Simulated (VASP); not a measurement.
Energy against volume of EuS (rock salt). These are PBE GGA, VASP's PBE PAW potentials (set 64) (plane waves; VASP) values and carry that method's errors. Numerical set-up: 520 eV cut-off, 8×8×8 Γ-centred mesh, Gaussian smearing of 0.050 eV, potentials Eu_2 S.

The 4f electrons are frozen in the core of the lanthanide potential, so 4f levels, which can set the real gap, and their magnetism are missing.

```json
[
 {"V (Å³/atom)": "23.839", "E (eV/atom)": "-5.30031"},
 {"V (Å³/atom)": "24.600", "E (eV/atom)": "-5.31445"},
 {"V (Å³/atom)": "25.361", "E (eV/atom)": "-5.31891"},
 {"V (Å³/atom)": "26.121", "E (eV/atom)": "-5.31512"}
]
```

Q: Fit these four points and predict the energy of the run at 26.882 Å³/atom.

A: A cubic in V^(−2/3), the third-order Birch-Murnaghan form, passes through the four points with V0 = 25.37 Å³/atom and B0 = 58 GPa, and gives -5.3043 eV/atom there. The run gave -5.3043 eV/atom, -0.0 meV/atom from the fit; all five points give B0 = 58 GPa.

The compound is EuS in the rock salt structure. It was relaxed first.
